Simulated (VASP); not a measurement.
A 63-atom supercell of C (diamond) holds N on the C site with a neighbouring C vacancy in charge state -2. It is relaxed twice, with the total moment held at 1 and at 3 μB. The numbers are results of PBE GGA, VASP's PBE PAW potentials (set 64) (plane waves; VASP), not measurements. Settings: PREC = Normal, LREAL = Auto, ISYM = 0, NELECT = 255.0, EDIFF = 1E-5, 400 eV cut-off, 1×1×1 Γ-centred mesh, Gaussian smearing of 0.050 eV, potentials C N.

The cell is charged, with a uniform compensating background. The supercell is sampled at Γ alone, which is coarse: total energies, pressure and levels can be off, energies of defects by several tenths of an eV.

Question: Which spin state lies lower, and by how much?

Answer: The state with 1 μB lies lower, by 1.18 eV. The defect's four dangling-bond orbitals hold seven electrons, which leaves room for only one unpaired spin. A moment of 3 μB therefore puts an electron into a level like the host's conduction band, so the difference is mostly the cost of that promotion, not an exchange splitting within the defect, and it depends on the small cell and the Γ-only mesh. In the 1 μB state, smearing spreads one electron over two nearly degenerate spin-down levels, so a Jahn–Teller distortion may be missed.

The cell is a supercell with a defect, built from C (diamond).
